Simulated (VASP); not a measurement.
A convergence study with VASP on TaC (rock salt): a few settings are varied, all else stays as given below, so the limit is that of these other settings. The cell's lengths are 1 % over those of the tabulated start and one atom is moved, so it is off equilibrium.

```xyz
2
Lattice="0.0000 2.2523 2.2523 2.2523 0.0000 2.2523 2.2523 2.2523 0.0000" Properties=species:S:1:pos:R:3 pbc="T T T"
Ta     0.0000     0.0000     0.0000
C      2.3129     2.2523     2.2523
```

These are PBEsol GGA, VASP's PBE PAW potentials (set 64) (plane waves; VASP 6.6.1) values and carry that method's errors. The last row used: 900 eV cut-off, 12×12×12 Γ-centred mesh, first-order Methfessel-Paxton smearing of 0.10 eV, potentials Ta_pv C_h.

Energies of different potentials or hybrids have different zeros.

```
setting                        E (eV/atom)  pressure (GPa)  plane waves
-----------------------------  -----------  --------------  -----------
ENCUT = 300, POTCAR Ta_pv C            [?]             [?]          290
ENCUT = 400, POTCAR Ta_pv C       -11.7323          -13.45          432
ENCUT = 520, POTCAR Ta_pv C       -11.7298          -12.41          636
ENCUT = 700, POTCAR Ta_pv C       -11.7315          -12.52          982
ENCUT = 900, POTCAR Ta_pv C       -11.7323          -12.35         1424
ENCUT = 300, POTCAR Ta C               [?]             [?]          290
ENCUT = 400, POTCAR Ta C          -11.7618          -14.14          432
ENCUT = 520, POTCAR Ta C          -11.7596          -13.10          636
ENCUT = 700, POTCAR Ta C          -11.7608          -13.23          982
ENCUT = 900, POTCAR Ta C          -11.7616          -13.13         1424
ENCUT = 300, POTCAR Ta_pv C_s     -11.7270          -13.35          290
ENCUT = 400, POTCAR Ta_pv C_s     -11.7287          -12.55          432
ENCUT = 520, POTCAR Ta_pv C_s     -11.7301          -12.45          636
ENCUT = 700, POTCAR Ta_pv C_s     -11.7307          -12.37          982
ENCUT = 900, POTCAR Ta_pv C_s     -11.7308          -12.31         1424
ENCUT = 300, POTCAR Ta_pv C_h     -11.4871          -40.01          290
ENCUT = 400, POTCAR Ta_pv C_h     -11.5952          -29.51          432
ENCUT = 520, POTCAR Ta_pv C_h     -11.6905          -19.92          636
ENCUT = 700, POTCAR Ta_pv C_h     -11.7288          -13.88          982
ENCUT = 900, POTCAR Ta_pv C_h     -11.7328          -12.56         1424
```

Task: Fill in the missing entries.

Result: 
- ENCUT = 300, POTCAR Ta C, E (eV/atom): -11.7648
- ENCUT = 300, POTCAR Ta C, pressure (GPa): -20.47
- ENCUT = 300, POTCAR Ta_pv C, E (eV/atom): -11.7341
- ENCUT = 300, POTCAR Ta_pv C, pressure (GPa): -19.93

Left out are rungs that failed or repeat a setting and relaxations that didn't move; long series are thinned to 24 rows.

The compound is TaC in the rock salt structure. The cell was not relaxed at this level, it is distorted from the ideal structure. The electron count is odd and the run is not spin-polarised, which forces a metal.
